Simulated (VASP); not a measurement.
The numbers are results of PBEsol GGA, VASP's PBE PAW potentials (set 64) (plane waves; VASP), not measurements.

Input for VASP

**KPOINTS**
```
Automatic mesh
0
Gamma
4 4 4
0 0 0
```

**INCAR**
```
! general
SYSTEM   =  Cr2Co
PREC     =  Accurate
ENCUT    =  300
LREAL    =  .FALSE.
LASPH    =  .TRUE.

! electronic loop
EDIFF    =  1E-6
NELM     =  100
ALGO     =  Normal
LMAXMIX  =  4

! smearing
ISMEAR   =  -1
SIGMA    =  0.05

! functional
GGA      =  PS

! spin
ISPIN    =  2
MAGMOM   =  6*3.0

! ions
ISIF     =  2

! output
LWAVE    =  .FALSE.
LCHARG   =  .FALSE.
LORBIT   =  11
```

POSCAR:
```
Cr2Co
1
    0.0000000000     4.1679500000     4.1679500000
    4.1679500000     0.0000000000     4.1679500000
    4.1679500000     4.1679500000     0.0000000000
Co Cr
2 4
Direct
  0.0000000000   0.0000000000   0.0000000000
  0.2500000000   0.2500000000   0.2500000000
  0.6250000000   0.6250000000   0.6250000000
  0.1250000000   0.6250000000   0.6250000000
  0.6250000000   0.6250000000   0.1250000000
  0.6250000000   0.1250000000   0.6250000000
```

POTCAR, in this order: Co Cr_pv (PBE.64 set). Program: vasp_std.

What VASP printed:

### OUTCAR
```
 ion  position               nearest neighbor table
   1  0.000  0.000  0.000-
   2  0.250  0.250  0.250-
   3  0.625  0.625  0.625-   4 2.95   5 2.95   6 2.95   5 2.95   6 2.95   4 2.95
   4  0.125  0.625  0.625-   3 2.95   5 2.95   6 2.95   3 2.95   5 2.95   6 2.95
   5  0.625  0.625  0.125-   3 2.95   3 2.95   4 2.95   6 2.95   6 2.95   4 2.95
   6  0.625  0.125  0.625-   3 2.95   5 2.95   3 2.95   4 2.95   5 2.95   4 2.95
  LATTYP: Found a face centered cubic cell.
 ALAT       =     8.3359000000
 Subroutine PRICEL returns:
 Original cell was already a primitive cell.
 Subroutine GETGRP returns: Found 48 space group operations
The static configuration has the point symmetry T_d .
 The point group associated with its full space group is O_h .
The dynamic configuration has the point symmetry T_d .
The overall configuration has the point symmetry T_d .
 Subroutine INISYM returns: Found 48 space group operations
 Subroutine IBZKPT returns following result:
 Found      8 irreducible k-points:

 Following reciprocal coordinates:
            Coordinates               Weight
  0.000000  0.000000  0.000000      1.000000
  0.250000  0.000000  0.000000      8.000000
  0.500000  0.000000  0.000000      4.000000
  0.250000  0.250000  0.000000      6.000000
  0.500000  0.250000  0.000000     24.000000
 -0.250000  0.250000  0.000000     12.000000
  0.500000  0.500000  0.000000      3.000000
 -0.250000  0.500000  0.250000      6.000000
   k-points           NKPTS =      8   k-points in BZ     NKDIM =      8   number of bands    NBANDS=     48
   number of dos      NEDOS =    301   number of ions     NIONS =      6
   total plane-waves  NPLWV =  46656
   dimension x,y,z NGX =    36 NGY =   36 NGZ =   36
   dimension x,y,z NGXF=    72 NGYF=   72 NGZF=   72
   ions per type =               2   4
   PREC   = accura    normal or accurate (medium, high low for compatibility)
   ISTART =      0    job   : 0-new  1-cont  2-samecut
   ICHARG =      2    charge: 1-file 2-atom 10-const
   ISPIN  =      2    spin polarized calculation?
   LNONCOLLINEAR =      F non collinear calculations
   LSORBIT =      F    spin-orbit coupling
   INIWAV =      1    electr: 0-lowe 1-rand  2-diag
   ENCUT  =  300.0 eV  22.05 Ry    4.70 a.u.   8.32  8.32  8.32*2*pi/ulx,y,z
   NELM   =    100;   NELMIN=  2; NELMDL= -5     # of ELM steps
   EDIFF  = 0.1E-05   stopping-criterion for ELM
   LREAL  =      F    real-space projection
   NLSPLINE    = F    spline interpolate recip. space projectors
   LMAXMIX     =    4 max onsite mixed and CHGCAR
   VOSKOWN=      0    Vosko Wilk Nusair interpolation
   EDIFFG = 0.1E-04   stopping-criterion for IOM
   NSW    =      0    number of steps for IOM
   NBLOCK =      1;   KBLOCK =      1    inner block; outer block
   IBRION =     -1    ionic relax: 0-MD 1-quasi-New 2-CG
   NFREE  =      0    steps in history (QN), initial steepest desc. (CG)
   ISIF   =      2    stress and relaxation
   ISYM   =      2    0-nonsym 1-usesym 2-fastsym
   TEIN   =    0.0    initial temperature
   TEBEG  =    0.0;   TEEND  =   0.0 temperature during run
   SMASS  =  -3.00    Nose mass-parameter (am)
   PSTRESS=    0.0 pullay stress
   NELECT =      66.0000    total number of electrons
   EFERMI =   0.00;   METHOD = LEGACY
   ISMEAR =    -1;   SIGMA  =   0.05  broadening in eV -4-tet -1-fermi 0-gaus
   IALGO  =     38    algorithm
   LDIAG  =      T    sub-space diagonalisation (order eigenvalues)
   IMIX   =      4    mixing-type and parameters
     AMIX     =   0.40;   BMIX     =  1.00
     AMIX_MAG =   1.60;   BMIX_MAG =  1.00
     AMIN     =   0.10
   GGA     = PS    functional components
   VOSKOWN =     0    Vosko Wilk Nusair interpolation
   LHFCALC =     F    Hartree Fock is set to
   LHFONE  =     F    Hartree Fock one center treatment
   AEXX    =    0.0000 exact exchange contribution
...
```

### OSZICAR
```
       N       E                     dE             d eps       ncg     rms          rms(c)
DAV:   1     0.503367117342E+03    0.50337E+03   -0.27216E+04  1872   0.995E+02
DAV:   2    -0.960357984259E+01   -0.51297E+03   -0.49218E+03  1568   0.348E+02
DAV:   3    -0.453706206478E+02   -0.35767E+02   -0.32046E+02  2072   0.961E+01
DAV:   4    -0.471382706714E+02   -0.17677E+01   -0.17120E+01  1832   0.189E+01
DAV:   5    -0.472128008477E+02   -0.74530E-01   -0.74137E-01  2312   0.362E+00    0.251E+01
DAV:   6    -0.776112988685E+02   -0.30398E+02   -0.15323E+02  1768   0.135E+02    0.709E+01
DAV:   7    -0.435484385676E+02    0.34063E+02   -0.67055E+01  1696   0.498E+01    0.311E+01
DAV:   8    -0.435377559972E+02    0.10683E-01   -0.17877E+01  2056   0.275E+01    0.306E+01
DAV:   9    -0.412322744771E+02    0.23055E+01   -0.60621E+00  2200   0.165E+01    0.640E+00
DAV:  10    -0.414730201504E+02   -0.24075E+00   -0.99391E-01  1776   0.506E+00    0.350E+00
DAV:  11    -0.415361815504E+02   -0.63161E-01   -0.22021E-01  1840   0.243E+00    0.338E+00
DAV:  12    -0.415172077813E+02    0.18974E-01   -0.37548E-02  2080   0.187E+00    0.157E+00
DAV:  13    -0.415241502843E+02   -0.69425E-02   -0.10318E-02  2064   0.789E-01    0.617E-01
DAV:  14    -0.415255774409E+02   -0.14272E-02   -0.36943E-03  1952   0.330E-01    0.282E-01
DAV:  15    -0.415259346883E+02   -0.35725E-03   -0.11781E-03  1968   0.265E-01    0.356E-01
DAV:  16    -0.415262333445E+02   -0.29866E-03   -0.59584E-04  2032   0.145E-01    0.292E-01
DAV:  17    -0.415261657534E+02    0.67591E-04   -0.44378E-05  1696   0.397E-02    0.302E-01
DAV:  18    -0.415260911262E+02    0.74627E-04   -0.29974E-05  2008   0.319E-02    0.315E-01
DAV:  19    -0.415254854720E+02    0.60565E-03   -0.76881E-04  1960   0.154E-01    0.279E-01
DAV:  20    -0.415216427095E+02    0.38428E-02   -0.10971E-02  2032   0.553E-01    0.205E-01
DAV:  21    -0.415218168610E+02   -0.17415E-03   -0.60866E-03  2104   0.376E-01    0.227E-01
DAV:  22    -0.415111966397E+02    0.10620E-01   -0.12290E-01  2008   0.180E+00    0.401E-01
DAV:  23    -0.415013860087E+02    0.98106E-02   -0.22016E-01  2064   0.211E+00    0.746E-01
DAV:  24    -0.415057443981E+02   -0.43584E-02   -0.25978E-01  1984   0.209E+00    0.335E-01
DAV:  25    -0.415239786643E+02   -0.18234E-01   -0.39019E-03  1744   0.310E-01    0.195E-01
DAV:  26    -0.415149898906E+02    0.89888E-02   -0.38379E-02  2064   0.989E-01    0.235E-01
DAV:  27    -0.415196328021E+02   -0.46429E-02   -0.11800E-02  2120   0.522E-01    0.212E-01
DAV:  28    -0.415161368999E+02    0.34959E-02   -0.22935E-02  2048   0.703E-01    0.324E-01
DAV:  29    -0.415199583244E+02   -0.38214E-02   -0.36008E-03  2120   0.234E-01    0.354E-01
DAV:  30    -0.415217064600E+02   -0.17481E-02   -0.88340E-05  1472   0.571E-02    0.338E-01
DAV:  31    -0.415216955587E+02    0.10901E-04   -0.29723E-05  1920   0.273E-02    0.346E-01
DAV:  32    -0.415226747373E+02   -0.97918E-03   -0.18827E-03  2024   0.200E-01    0.295E-01
DAV:  33    -0.415233089340E+02   -0.63420E-03   -0.54628E-03  2088   0.318E-01    0.243E-01
DAV:  34    -0.415238121066E+02   -0.50317E-03   -0.43035E-03  2104   0.313E-01    0.203E-01
DAV:  35    -0.415209355326E+02    0.28766E-02   -0.25277E-02  2024   0.820E-01    0.214E-01
DAV:  36    -0.415218344036E+02   -0.89887E-03   -0.20728E-02  2088   0.691E-01    0.220E-01
DAV:  37    -0.415261690565E+02   -0.43347E-02   -0.60258E-03  2088   0.344E-01    0.232E-01
DAV:  38    -0.415279739761E+02   -0.18049E-02   -0.84161E-04  1952   0.147E-01    0.239E-01
DAV:  39    -0.415281991433E+02   -0.22517E-03   -0.75336E-05  1560   0.419E-02    0.243E-01
DAV:  40    -0.415283204106E+02   -0.12127E-03   -0.72878E-05  1952   0.410E-02    0.251E-01
DAV:  41    -0.415277055319E+02    0.61488E-03   -0.36762E-04  1872   0.101E-01    0.236E-01
DAV:  42    -0.415223235057E+02    0.53820E-02   -0.15601E-02  2040   0.629E-01    0.183E-01
DAV:  43    -0.415212704957E+02    0.10530E-02   -0.11800E-02  2088   0.545E-01    0.150E-01
DAV:  44    -0.415201301187E+02    0.11404E-02   -0.12766E-02  2072   0.570E-01    0.160E-01
DAV:  45    -0.415221465525E+02   -0.20164E-02   -0.45069E-03  2112   0.297E-01    0.154E-01
DAV:  46    -0.415237623575E+02   -0.16158E-02   -0.14043E-04  1592   0.626E-02    0.139E-01
DAV:  47    -0.415240035386E+02   -0.24118E-03   -0.70761E-06  1504   0.167E-02    0.137E-01
DAV:  48    -0.415240046811E+02   -0.11425E-05   -0.23061E-06   848   0.857E-03    0.139E-01
DAV:  49    -0.415244009665E+02   -0.39629E-03   -0.15276E-03  1968   0.205E-01    0.121E-01
DAV:  50    -0.415244394196E+02   -0.38453E-04   -0.39387E-03  2080   0.321E-01    0.112E-01
DAV:  51    -0.415225579242E+02    0.18815E-02   -0.16688E-02  2048   0.669E-01    0.158E-01
DAV:  52    -0.415249585118E+02   -0.24006E-02   -0.67221E-03  2096   0.378E-01    0.154E-01
DAV:  53    -0.415266776400E+02   -0.17191E-02   -0.17200E-03  2024   0.197E-01    0.153E-01
DAV:  54    -0.415273194251E+02   -0.64179E-03   -0.51779E-04  1944   0.116E-01    0.158E-01
DAV:  55    -0.415260662235E+02    0.12532E-02   -0.26188E-03  1984   0.276E-01    0.135E-01
DAV:  56    -0.415264707483E+02   -0.40452E-03   -0.13821E-04  1752   0.539E-02    0.120E-01
DAV:  57    -0.415259536339E+02    0.51711E-03   -0.83535E-04  1920   0.149E-01    0.109E-01
DAV:  58    -0.415255786359E+02    0.37500E-03   -0.10590E-03  1952   0.163E-01    0.969E-02
DAV:  59    -0.415247790718E+02    0.79956E-03   -0.22126E-03  1976   0.251E-01    0.942E-02
DAV:  60    -0.415245984600E+02    0.18061E-03   -0.17934E-03  1960   0.209E-01    0.929E-02
DAV:  61    -0.415247504364E+02   -0.15198E-03   -0.76235E-04  1992   0.136E-01    0.895E-02
DAV:  62    -0.415252629185E+02   -0.51248E-03   -0.85193E-05  1640   0.584E-02    0.805E-02
DAV:  63    -0.415252638292E+02   -0.91070E-06   -0.17584E-06  1072   0.588E-03
   1 F= -.41525264E+02 E0= -.41440733E+02  d E =-.169061E+00  mag=    21.0969
```

OUTCAR:
```
------------------------ aborting loop because EDIFF is reached ----------------------------------------
  FORCE on cell =-STRESS in cart. coord.  units (eV):
  Direction    XX          YY          ZZ          XY          YZ          ZX
  --------------------------------------------------------------------------------------
  Total      -13.8438638    -13.8438638    -13.8438638     -0.0000000     -0.0000000      0.0000000
  in kB     -153.1688334   -153.1688334   -153.1688334     -0.0000000     -0.0000000      0.0000000
  external PRESSURE =    -153.1688334 kB  Pullay stress =       0.0000000 kB
  volume of cell :      144.81
      direct lattice vectors                 reciprocal lattice vectors
     0.000000000  4.167950000  4.167950000    -0.119963051  0.119963051  0.119963051
     4.167950000  0.000000000  4.167950000     0.119963051 -0.119963051  0.119963051
     4.167950000  4.167950000  0.000000000     0.119963051  0.119963051 -0.119963051
 POSITION                                       TOTAL-FORCE (eV/Angst)
 -----------------------------------------------------------------------------------
      0.00000      0.00000      0.00000         0.000000      0.000000      0.000000
      2.08398      2.08398      2.08398        -0.000000     -0.000000     -0.000000
      5.20994      5.20994      5.20994        -0.000000      0.000000      0.000000
      5.20994      3.12596      3.12596        -0.000000      0.000000      0.000000
      3.12596      3.12596      5.20994        -0.000000      0.000000      0.000000
      3.12596      5.20994      3.12596        -0.000000      0.000000      0.000000
 -----------------------------------------------------------------------------------
    total drift:                                0.000000     -0.000000      0.000000
  FREE ENERGIE OF THE ION-ELECTRON SYSTEM (eV)
  ---------------------------------------------------
  free  energy   TOTEN  =       -41.5252638292 eV

  energy  without entropy=      -41.3562030680  energy(sigma->0) =      -41.44073345

 total charge

# of ion       s       p       d       tot
------------------------------------------
    1        0.297   0.117   7.127   7.542
    2        0.297   0.117   7.127   7.542
    3        0.277   6.117   4.016  10.411
    4        0.277   6.117   4.016  10.411
    5        0.277   6.117   4.016  10.411
    6        0.277   6.117   4.016  10.411
--------------------------------------------------
tot          1.704  24.703  30.320  56.726

 magnetization (x)

# of ion       s       p       d       tot
------------------------------------------
    1       -0.036   0.009   2.133   2.106
    2       -0.036   0.009   2.133   2.106
    3        0.036   0.052   3.662   3.750
    4        0.036   0.052   3.662   3.750
    5        0.036   0.052   3.662   3.750
    6        0.036   0.052   3.662   3.750
--------------------------------------------------
tot          0.073   0.226  18.915  19.213
```
(Selected blocks of OUTCAR.)

At this cut-off the stress carries a Pulay error, which pulls relaxed volumes low. The moments were started parallel, and other spin orders were not tried in this run.

The structure comes from a Crystallography Open Database entry listed as Cr2Co, but it isn't a realistic Co–Cr alloy: the sites and cell size are those of the spinel CoCr2O4 with its oxygen missing. Treat it as a hypothetical, strongly stretched metal lattice, which is why the pressure is so negative. The energy and moments don't describe a real Co–Cr phase or the oxide. The cell was not relaxed at this level. The k-mesh is coarse (spacing up to 0.33 per Å, 2π included), so the numbers may not be converged in it.
